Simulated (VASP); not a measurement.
**Lattice of SrO across functionals and dispersion corrections**

Aim: relax SrO at several levels and hold each cell against experiment. The levels: PBE, LDA, r2SCAN and PBE + D3(BJ). LASPH is on for some levels and off for others; the table marks which. The start is a cell from a database of measured crystal structures.

Program: VASP 6.6.1. Level of theory: PBE; plane waves and PAW (Sr_sv, O), in the first sound run; inputs show where later runs differ. Results are calculated unless marked as measured.

### 1. The structure

Before any relaxation, the start is as follows. The structure is cubic, space group Fm-3m (No. 225). Conventional cell: a = 5.161 Å, b = 5.161 Å, c = 5.161 Å, α = 90.00°, β = 90.00°, γ = 90.00°. Nearest to Sr lie 6 O at 2.58 Å. Nearest to O lie 6 Sr at 2.58 Å. Farther neighbours and most contacts between anions are not listed.

Structure file:

```cif
data_structure
_symmetry_space_group_name_H-M 'Fm-3m'
_symmetry_Int_Tables_number 225
_cell_length_a 5.1613
_cell_length_b 5.1613
_cell_length_c 5.1613
_cell_angle_alpha 90.000
_cell_angle_beta 90.000
_cell_angle_gamma 90.000
_cell_volume 137.49
loop_
_atom_site_label
_atom_site_type_symbol
_atom_site_symmetry_multiplicity
_atom_site_Wyckoff_symbol
_atom_site_fract_x
_atom_site_fract_y
_atom_site_fract_z
_atom_site_occupancy
Sr1 Sr 4 a 0.00000 0.00000 0.00000 1
O1 O 4 b 0.50000 0.00000 0.00000 1
```

### 2. Relaxation with PBE

Properties are meant for the cell that this level of theory prefers, so cell and atoms are relaxed first (ISIF = 3) until forces and stress are small; EDIFFG sets the threshold. PBE, the usual starting point, adds the gradient of the density.

The input, INCAR:

```
SYSTEM = SrO
PREC = Accurate
ENCUT = 560
EDIFF = 1E-06
NELM = 100
ISMEAR = -1
SIGMA = 0.05
LREAL = .FALSE.
ALGO = Normal
GGA = PE
NBANDS = 14
LORBIT = 11
LWAVE = .FALSE.
LCHARG = .FALSE.
KPAR = 2
IBRION = 2
NSW = 60
ISIF = 3
EDIFFG = -0.01
```

The input, POSCAR:

```
SrO
1.0
    0.0000000000      2.5806600000      2.5806600000
    2.5806600000      0.0000000000      2.5806600000
    2.5806600000      2.5806600000      0.0000000000
Sr O
1 1
Direct
    0.0000000000      0.0000000000      0.0000000000
    0.5000000000      0.5000000000      0.5000000000
```

The input, KPOINTS:

```
Automatic mesh
0
Gamma
9 9 9
0 0 0
```

The projector-augmented-wave data sets are Sr_sv and O (PBE family, release 64).

Started as:

```console
$ mpirun -np 2 vasp_std
```

The log of the run:

```text
[banner, memory and clock lines left out]
running    2 mpi-ranks, on    1 nodes
 distrk:  each k-point on    1 cores,    2 groups
 distr:  one band on    1 cores,    1 groups

 POSCAR found type information on POSCAR SrO
 POSCAR found :  2 types and       2 ions
 LDA part: xc-table for (Slater+PW92), standard interpolation
 POSCAR, INCAR and KPOINTS ok, starting setup
 FFT: planning ... GRIDC
 FFT: planning ... GRID_SOFT
 FFT: planning ... GRID
 WAVECAR not read
 entering main loop
       N       E                     dE             d eps       ncg     rms          rms(c)
DAV:   1     0.722038976810E+02    0.72204E+02   -0.89783E+03   980   0.119E+03
DAV:   2    -0.106740444395E+02   -0.82878E+02   -0.76025E+02  1312   0.236E+02
DAV:   3    -0.141508838324E+02   -0.34768E+01   -0.34559E+01  1222   0.443E+01
DAV:   4    -0.142470405431E+02   -0.96157E-01   -0.96136E-01  1268   0.694E+00
DAV:   5    -0.142493800323E+02   -0.23395E-02   -0.23394E-02  1276   0.788E-01    0.161E+01
DAV:   6    -0.121906187925E+02    0.20588E+01   -0.72769E+00  1016   0.208E+01    0.192E+01
DAV:   7    -0.120576866557E+02    0.13293E+00   -0.37827E-01  1162   0.534E+00    0.110E+01
DAV:   8    -0.120465607534E+02    0.11126E-01   -0.12382E-01  1154   0.365E+00    0.592E-01
DAV:   9    -0.120482895832E+02   -0.17288E-02   -0.63111E-03  1404   0.543E-01    0.241E-01
DAV:  10    -0.120487340965E+02   -0.44451E-03   -0.47751E-04  1040   0.224E-01    0.121E-01
DAV:  11    -0.120488925841E+02   -0.15849E-03   -0.16656E-04  1094   0.101E-01    0.389E-02
DAV:  12    -0.120489096692E+02   -0.17085E-04   -0.31690E-05  1010   0.440E-02    0.399E-02
DAV:  13    -0.120489100639E+02   -0.39471E-06   -0.26088E-06  1082   0.144E-02
   1 F= -.12048910E+02 E0= -.12048910E+02  d E =-.120489E+02
 curvature:   0.00 expect dE= 0.000E+00 dE for cont linesearch  0.000E+00
 trial: gam= 0.00000 g(F)=  0.839E-60 g(S)=  0.170E-01 ort = 0.000E+00 (trialstep = 0.100E+01)
 search vector abs. value=  0.170E-01
 bond charge predicted
       N       E                     dE             d eps       ncg     rms          rms(c)
DAV:   1    -0.121885520685E+02   -0.13964E+00   -0.27073E+00  1222   0.138E+01    0.322E+00
DAV:   2    -0.120803397394E+02    0.10821E+00   -0.40189E-01  1196   0.517E+00    0.103E+00
DAV:   3    -0.120565827835E+02    0.23757E-01   -0.40581E-02  1514   0.211E+00    0.111E+00
DAV:   4    -0.120524963115E+02    0.40865E-02   -0.20566E-02  1590   0.963E-01    0.833E-01
DAV:   5    -0.120536897187E+02   -0.11934E-02   -0.17586E-03  1572   0.280E-01    0.339E-01
DAV:   6    -0.120541507533E+02   -0.46103E-03   -0.14196E-03  1584   0.211E-01    0.350E-02
DAV:   7    -0.120541511977E+02   -0.44431E-06   -0.13402E-05  1058   0.350E-02    0.103E-02
DAV:   8    -0.120541505832E+02    0.61443E-06   -0.77383E-07   808   0.837E-03
   2 F= -.12054151E+02 E0= -.12054151E+02  d E =-.524052E-02
 trial-energy change:   -0.005241  1 .order   -0.005424   -0.016964    0.006116
 step:   0.7255(harm=  0.7350)  dis= 0.00000  next Energy=   -12.054994 (dE=-0.608E-02)
 bond charge predicted
       N       E                     dE             d eps       ncg     rms          rms(c)
DAV:   1    -0.120652169387E+02   -0.11066E-01   -0.20573E-01  1244   0.383E+00    0.952E-01
DAV:   2    -0.120569227949E+02    0.82941E-02   -0.29515E-02  1154   0.140E+00    0.284E-01
DAV:   3    -0.120551343487E+02    0.17884E-02   -0.30632E-03  1470   0.575E-01    0.238E-01
DAV:   4    -0.120548355369E+02    0.29881E-03   -0.17955E-03  1580   0.284E-01    0.183E-01
DAV:   5    -0.120549425787E+02   -0.10704E-03   -0.86690E-05  1554   0.760E-02    0.533E-02
DAV:   6    -0.120549761790E+02   -0.33600E-04   -0.86954E-05  1626   0.576E-02    0.127E-02
DAV:   7    -0.120549780198E+02   -0.18409E-05   -0.14986E-06  1036   0.126E-02    0.371E-03
DAV:   8    -0.120549778594E+02    0.16042E-06   -0.10730E-07   586   0.318E-03
   3 F= -.12054978E+02 E0= -.12054978E+02  d E =-.606780E-02
 curvature:  -0.37 expect dE=-0.630E-07 dE for cont linesearch -0.630E-07
 trial: gam=-0.00317 g(F)=  0.111E-61 g(S)=  0.172E-06 ort = 0.539E-04 (trialstep = 0.945E+00)
 search vector abs. value=  0.102E-09
 reached required accuracy - stopping structural energy minimisation
```

Elapsed: 24 s, on 2 MPI ranks of Intel Xeon Platinum 8488C (Sapphire Rapids), shared host; peak memory 0.33 GiB.

The logs omit lines about the potential files and the build; timing stands in the text.

Parts of OUTCAR (step 2):

```text
ion  position               nearest neighbor table
   1  0.000  0.000  0.000-   2 2.58   2 2.58   2 2.58   2 2.58   2 2.58   2 2.58
   2  0.500  0.500  0.500-   1 2.58   1 2.58   1 2.58   1 2.58   1 2.58   1 2.58

  LATTYP: Found a face centered cubic cell.
 ALAT       =     5.1613200000

 Subroutine GETGRP returns: Found 48 space group operations
 (whereof 48 operations were pure point group operations)

The static configuration has the point symmetry O_h .

 Found     35 irreducible k-points:

   k-points           NKPTS =     35   k-points in BZ     NKDIM =     35   number of bands    NBANDS=     14

   dimension x,y,z NGX =    28 NGY =   28 NGZ =   28
   dimension x,y,z NGXF=    56 NGYF=   56 NGZF=   56

   ENCUT  =  560.0 eV  41.16 Ry    6.42 a.u.   7.04  7.04  7.04*2*pi/ulx,y,z

   NELECT =      16.0000    total number of electrons

 k-points in reciprocal lattice and weights: Automatic mesh
   0.00000000  0.00000000  0.00000000       0.001
   0.11111111  0.00000000  0.00000000       0.011
   0.22222222  0.00000000  0.00000000       0.011
   0.33333333  0.00000000  0.00000000       0.011
   0.44444444  0.00000000  0.00000000       0.011
   0.11111111  0.11111111  0.00000000       0.008
   0.22222222  0.11111111  0.00000000       0.033
   0.33333333  0.11111111  0.00000000       0.033
   0.44444444  0.11111111  0.00000000       0.033
[...]
-0.33333333  0.44444444  0.11111111       0.033
  -0.33333333  0.44444444  0.22222222       0.033

 average (electrostatic) potential at core
       1 -36.8245       2 -70.9202

 E-fermi :   2.5029

 k-point     1 :       0.0000    0.0000    0.0000
  band No.  band energies     occupation
    ...
      4     -12.6992      2.00000
      5     -12.6992      2.00000
      6       1.4941      2.00000
      7       1.4941      2.00000
      8       1.4941      2.00000
      9       5.2213      0.00000
     10       7.6225      0.00000
     11       7.6225      0.00000
     12       7.6225      0.00000
     13       9.7091      0.00000
    ...

 k-point     2 :       0.1111    0.0000    0.0000
  band No.  band energies     occupation
    ...
      4     -12.7082      2.00000
      5     -12.4203      2.00000
      6       1.1320      2.00000
      7       1.3461      2.00000
      8       1.3461      2.00000
      9       5.7752      0.00000
     10       7.4974      0.00000
     11       7.8551      0.00000
     12       7.8551      0.00000
     13      10.0148      0.00000
    ...

 k-point     3 :       0.2222    0.0000    0.0000
  band No.  band energies     occupation
    ...
      4     -12.7307      2.00000
      5     -12.0119      2.00000
      6       0.4267      2.00000
      7       1.0040      2.00000
      8       1.0040      2.00000
      9       7.0135      0.00000
     10       7.4196      0.00000
     11       8.5010      0.00000
     12       8.5010      0.00000
     13      10.8074      0.00000
    ...

  Total        0.0015396      0.0015396      0.0015396      0.0000000      0.0000000     -0.0000000
  in kB        0.0699671      0.0699671      0.0699671      0.0000000      0.0000000     -0.0000000
  external PRESSURE =       0.0699671 kB  Pullay stress =       0.0000000 kB

  energy-cutoff  :      560.00
  volume of cell :       35.25
      direct lattice vectors                 reciprocal lattice vectors
    -0.000000000  2.602526534  2.602526534    -0.192121000  0.192121000  0.192121000
     2.602526534 -0.000000000  2.602526534     0.192121000 -0.192121000  0.192121000
     2.602526534  2.602526534 -0.000000000     0.192121000  0.192121000 -0.192121000

 POSITION                                       TOTAL-FORCE (eV/Angst)
 -----------------------------------------------------------------------------------
      0.00000      0.00000      0.00000        -0.000000      0.000000      0.000000
      2.60253      2.60253      2.60253         0.000000      0.000000     -0.000000
 -----------------------------------------------------------------------------------
    total drift:                                0.000000      0.000000      0.000000

  FREE ENERGIE OF THE ION-ELECTRON SYSTEM (eV)
  ---------------------------------------------------
  free  energy   TOTEN  =       -12.0549778594 eV

  energy  without entropy=      -12.0549778593  energy(sigma->0) =      -12.05497786

 reached required accuracy - stopping structural energy minimisation

 total charge
# of ion       s       p       d       tot
------------------------------------------
    1        2.015   5.807   0.242   8.064
    2        1.549   3.409   0.000   4.959
--------------------------------------------------
tot          3.564   9.216   0.242  13.022

[... 3 further parts left out ...]
```

The gap is read on the k-mesh alone, so it is an upper bound where the band edges lie off the mesh. The run keeps the 48 symmetry operations of its start, so it cannot find a distortion of lower symmetry.

Step by step:

```csv
step,energy less that of the first step (eV),largest force (eV/Å),pressure (GPa),volume (Å³)
1,0.0000,0.0000,2.26,34.37
2,-0.0052,0.0000,-0.79,35.59
3,-0.0061,0.0000,0.01,35.25
```

```csv
"conventional cell, symmetrised",before,after,change
a (Å),5.161,5.205,+0.8 %
b (Å),5.161,5.205,+0.8 %
c (Å),5.161,5.205,+0.8 %
volume (Å³/atom),17.19,17.63,+2.6 %
```

The relaxed structure:

```xyz
2
Lattice="0.0000 2.6025 2.6025 2.6025 0.0000 2.6025 2.6025 2.6025 0.0000" Properties=species:S:1:pos:R:3 pbc="T T T"
Sr    0.0000    0.0000    0.0000
O     2.6025    2.6025    2.6025
```

Numbers from this step:

- electrons: 16
- bands: 14
- irreducible k-points: 35
- symmetry operations: 48
- free energy (TOTEN): -12.05 eV
- Fermi energy: 2.503 eV
- pressure: 0.006997 GPa
- metallic: no
- valence top at k: 0, 0, 0
- conduction bottom at k: 0.4444, 0.4444, 0
- least direct gap at k: 0.4444, 0.4444, 0
- SCF cycles over all ionic steps: 29
- gap on the k-mesh: 3.339 eV
- least direct gap on the k-mesh: 3.457 eV

It ends with forces that vanish by symmetry and a pressure of 0.01 GPa. The volume lies +2.6 % from that of the database's start. The conventional cell has a = 5.205 Å.

### 3. Relaxation with LDA

This step: LDA; plane waves and PAW (Sr_sv, O) (VASP 6.6.1).

LDA, the lowest rung, knows the local density alone.

Changes to INCAR since step 2:

```diff
@@ -9,3 +9,3 @@
 ALGO = Normal
-GGA = PE
+GGA = CA
 NBANDS = 14
```

POSCAR is that of step 2.

KPOINTS is that of step 2.

Started as:

```console
$ mpirun -np 2 vasp_std
```

The log of the run:

```text
[banner, memory and clock lines left out]
running    2 mpi-ranks, on    1 nodes
 distrk:  each k-point on    1 cores,    2 groups
 distr:  one band on    1 cores,    1 groups

 POSCAR found type information on POSCAR SrO
 POSCAR found :  2 types and       2 ions
|                                                                             |
|               ----> ADVICE to this user running VASP <----                  |
|                                                                             |
|     You enforced a specific xc type in the INCAR file but a different       |
|     [... a line on the potential file left out ...]
|     I HOPE YOU KNOW WHAT YOU ARE DOING!                                     |
|                                                                             |

 LDA part: xc-table for (Slater(with rela. corr.)+CA(PZ))
 , standard interpolation
 POSCAR, INCAR and KPOINTS ok, starting setup
 FFT: planning ... GRIDC
 FFT: planning ... GRID_SOFT
 FFT: planning ... GRID
 WAVECAR not read
 entering main loop
       N       E                     dE             d eps       ncg     rms          rms(c)
DAV:   1     0.700010923759E+02    0.70001E+02   -0.89510E+03   980   0.119E+03
DAV:   2    -0.119314069866E+02   -0.81932E+02   -0.75097E+02  1304   0.234E+02
DAV:   3    -0.153680918685E+02   -0.34367E+01   -0.34153E+01  1228   0.439E+01
DAV:   4    -0.154625948668E+02   -0.94503E-01   -0.94483E-01  1238   0.690E+00
DAV:   5    -0.154653594605E+02   -0.27646E-02   -0.27645E-02  1306   0.882E-01    0.170E+01
DAV:   6    -0.136553875553E+02    0.18100E+01   -0.64086E+00   998   0.198E+01    0.206E+01
DAV:   7    -0.134818160218E+02    0.17357E+00   -0.39835E-01  1180   0.533E+00    0.122E+01
DAV:   8    -0.134325009043E+02    0.49315E-01   -0.14509E-01  1262   0.364E+00    0.508E-01
DAV:   9    -0.134331331068E+02   -0.63220E-03   -0.70018E-03  1350   0.535E-01    0.232E-01
DAV:  10    -0.134328993905E+02    0.23372E-03   -0.38991E-04  1112   0.226E-01    0.149E-01
DAV:  11    -0.134329293047E+02   -0.29914E-04   -0.47853E-05  1100   0.606E-02    0.389E-02
DAV:  12    -0.134329306175E+02   -0.13127E-05   -0.41520E-06  1392   0.181E-02    0.638E-03
DAV:  13    -0.134329303928E+02    0.22467E-06   -0.11642E-06   764   0.929E-03
   1 F= -.13432930E+02 E0= -.13432930E+02  d E =-.134329E+02
 curvature:   0.00 expect dE= 0.000E+00 dE for cont linesearch  0.000E+00
 trial: gam= 0.00000 g(F)=  0.000E+00 g(S)=  0.679E-01 ort = 0.000E+00 (trialstep = 0.100E+01)
 search vector abs. value=  0.679E-01
 bond charge predicted
       N       E                     dE             d eps       ncg     rms          rms(c)
DAV:   1    -0.140398846221E+02   -0.60695E+00   -0.11577E+01  1344   0.291E+01    0.867E+00
DAV:   2    -0.135529238401E+02    0.48696E+00   -0.14949E+00  1106   0.100E+01    0.205E+00
DAV:   3    -0.134573297687E+02    0.95594E-01   -0.18984E-01  1514   0.438E+00    0.162E+00
DAV:   4    -0.134444756743E+02    0.12854E-01   -0.95045E-02  1532   0.206E+00    0.133E+00
DAV:   5    -0.134510324998E+02   -0.65568E-02   -0.64811E-03  1542   0.622E-01    0.144E-01
DAV:   6    -0.134511406254E+02   -0.10813E-03   -0.17159E-03  1758   0.369E-01    0.222E-01
DAV:   7    -0.134513516996E+02   -0.21107E-03   -0.27617E-04  1586   0.109E-01    0.755E-02
DAV:   8    -0.134513457970E+02    0.59026E-05   -0.18357E-05  1088   0.445E-02    0.118E-02
DAV:   9    -0.134513459231E+02   -0.12607E-06   -0.23092E-06   902   0.125E-02
   2 F= -.13451346E+02 E0= -.13451346E+02  d E =-.184155E-01
 trial-energy change:   -0.018416  1 .order   -0.016686   -0.067871    0.034499
 step:   0.6849(harm=  0.6630)  dis= 0.00000  next Energy=   -13.456728 (dE=-0.238E-01)
 bond charge predicted
       N       E                     dE             d eps       ncg     rms          rms(c)
DAV:   1    -0.135142333332E+02   -0.62888E-01   -0.11286E+00  1268   0.899E+00    0.229E+00
DAV:   2    -0.134670468209E+02    0.47187E-01   -0.15907E-01  1190   0.328E+00    0.636E-01
DAV:   3    -0.134573900876E+02    0.96567E-02   -0.18521E-02  1528   0.140E+00    0.877E-01
DAV:   4    -0.134560742289E+02    0.13159E-02   -0.66877E-03  1612   0.559E-01    0.664E-01
DAV:   5    -0.134566219812E+02   -0.54775E-03   -0.10896E-03  1566   0.202E-01    0.239E-01
DAV:   6    -0.134568032155E+02   -0.18123E-03   -0.43260E-04  1618   0.114E-01    0.290E-02
DAV:   7    -0.134568036168E+02   -0.40130E-06   -0.63706E-06  1058   0.237E-02
   3 F= -.13456804E+02 E0= -.13456804E+02  d E =-.238732E-01
 curvature:  -0.33 expect dE=-0.283E-06 dE for cont linesearch -0.283E-06
 trial: gam=-0.00354 g(F)=  0.129E-61 g(S)=  0.857E-06 ort = 0.241E-03 (trialstep = 0.937E+00)
 search vector abs. value=  0.111E-09
 reached required accuracy - stopping structural energy minimisation
```

It took 22 s on 2 MPI ranks; peak memory 0.3 GiB; 42 s of CPU time.

OUTCAR, selected parts (step 3):

```text
The static configuration has the point symmetry O_h .

 Found     35 irreducible k-points:

   NELECT =      16.0000    total number of electrons

 E-fermi :   2.4430

 k-point     1 :       0.0000    0.0000    0.0000
  band No.  band energies     occupation
    ...
      4     -12.1924      2.00000
      5     -12.1924      2.00000
      6       1.4355      2.00000
      7       1.4355      2.00000
      8       1.4355      2.00000
      9       5.5014      0.00000
     10       7.6173      0.00000
     11       7.6173      0.00000
     12       7.6173      0.00000
     13       9.9310      0.00000
    ...

 k-point     2 :       0.1111    0.0000    0.0000
  band No.  band energies     occupation
    ...
      4     -12.2035      2.00000
      5     -11.8978      2.00000
      6       1.0409      2.00000
      7       1.2611      2.00000
      8       1.2611      2.00000
      9       6.0861      0.00000
     10       7.4794      0.00000
     11       7.8750      0.00000
     12       7.8750      0.00000
     13      10.2826      0.00000
    ...

  Total       -0.0034418     -0.0034418     -0.0034418      0.0000000      0.0000000     -0.0000000
  in kB       -0.1683783     -0.1683783     -0.1683783      0.0000000      0.0000000     -0.0000000
  external PRESSURE =      -0.1683783 kB  Pullay stress =       0.0000000 kB

  energy-cutoff  :      560.00
  volume of cell :       32.75
      direct lattice vectors                 reciprocal lattice vectors
     0.000000000  2.539371951  2.539371951    -0.196899080  0.196899080  0.196899080
     2.539371951  0.000000000  2.539371951     0.196899080 -0.196899080  0.196899080
     2.539371951  2.539371951  0.000000000     0.196899080  0.196899080 -0.196899080

 POSITION                                       TOTAL-FORCE (eV/Angst)
 -----------------------------------------------------------------------------------
      0.00000      0.00000      0.00000        -0.000000     -0.000000      0.000000
      2.53937      2.53937      2.53937         0.000000      0.000000     -0.000000
 -----------------------------------------------------------------------------------
    total drift:                                0.000000      0.000000      0.000000

  FREE ENERGIE OF THE ION-ELECTRON SYSTEM (eV)
  ---------------------------------------------------
  free  energy   TOTEN  =       -13.4568036168 eV

  energy  without entropy=      -13.4568036168  energy(sigma->0) =      -13.45680362

 total charge
# of ion       s       p       d       tot
------------------------------------------
    1        2.017   5.768   0.281   8.066
    2        1.537   3.410   0.000   4.948
--------------------------------------------------
tot          3.555   9.178   0.281  13.013

[... 8 parts as in an earlier step ...]

[... 5 further parts left out ...]
```

The PAW data sets were made with PBE, though LDA sets exist; this is a small mismatch.

The steps of the relaxation:

```csv
step,energy less that of the first step (eV),largest force (eV/Å),pressure (GPa),volume (Å³)
1,0.0000,0.0000,-4.51,34.37
2,-0.0184,0.0000,2.46,32.02
3,-0.0239,0.0000,-0.02,32.75
```

```csv
"conventional cell, symmetrised",before,after,change
a (Å),5.161,5.079,-1.6 %
b (Å),5.161,5.079,-1.6 %
c (Å),5.161,5.079,-1.6 %
volume (Å³/atom),17.19,16.37,-4.7 %
```

Final coordinates:

```
Sr O
1.0
     0.00000    2.53937    2.53937
     2.53937    0.00000    2.53937
     2.53937    2.53937    0.00000
Sr O
1 1
Direct
  0.00000 0.00000 0.00000
  0.50000 0.50000 0.50000
```

Numbers from this step:

```
free energy (TOTEN)            : -13.46 eV
Fermi energy                   : 2.443 eV
pressure                       : -0.01684 GPa
gap on the k-mesh              : 3.128 eV
least direct gap on the k-mesh : 3.193 eV
```

It ends at 16.37 Å³/atom, -4.7 % from the start, with -0.02 GPa left. The conventional cell has a = 5.079 Å.

(Part 1 of 2 ends here.)

[Lines on the potential files, build, host, timing and source positions are cut from VASP's logs without a mark.]

[Logs are printed without paths, hosts, clocks, repeated set-up lines and the standing remarks that a program may print on its own settings, such as how far it seeks lower states.]

[Hosts, paths, dates, database ids (printed as entryN), source tags and the programs' standing remarks are cut or masked in the printed files.]

[A measured line is paired with the nearest computed mode of its activity, which favours agreement.]

[In band tables of VASP the shares of atoms and orbitals are scaled to a sum of 1 inside the atoms' spheres.]
